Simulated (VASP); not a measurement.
The cell holds one Ti (hcp) (1 0 -1 0) slab, with vacuum along c, ions free to move until forces fall under 0.03 eV/Å, no reconstruction beyond this cell, dipole correction on.

Given:

```xyz
8
Lattice="4.6507 0.0000 0.0000 0.0000 2.9339 0.0000 0.0000 0.0000 25.0814" Properties=species:S:1:pos:R:3 pbc="T T T"
Ti     1.1627     1.4669     9.2051
Ti     3.4880     0.0000     8.3804
Ti     1.1627     0.0000    11.7159
Ti     3.4880     1.4669    10.8129
Ti     1.1627     1.4669    14.2685
Ti     3.4880     2.9339    13.3655
Ti     1.1627     2.9339    16.7010
Ti     3.4880     1.4669    15.8763
```

The numbers are results of PBE GGA, VASP's PBE PAW potentials (set 64) (plane waves; VASP), not measurements. Settings: 400 eV cut-off, 6×9×1 Γ-centred mesh, first-order Methfessel-Paxton smearing of 0.10 eV, potentials Ti_sv.

Slab and bulk use different k-meshes, so the surface energy is good to a few per cent at best.

```
Item                                                         Value
------------------------  ----------------------------------------
surface energy                                           2.04 J/m²
work function                                              3.85 eV
band gap (on the k-mesh)  none (metal, semimetal or under 0.01 eV)
```

The cell is a thin slab with vacuum, built from Ti (hcp): (100) face.
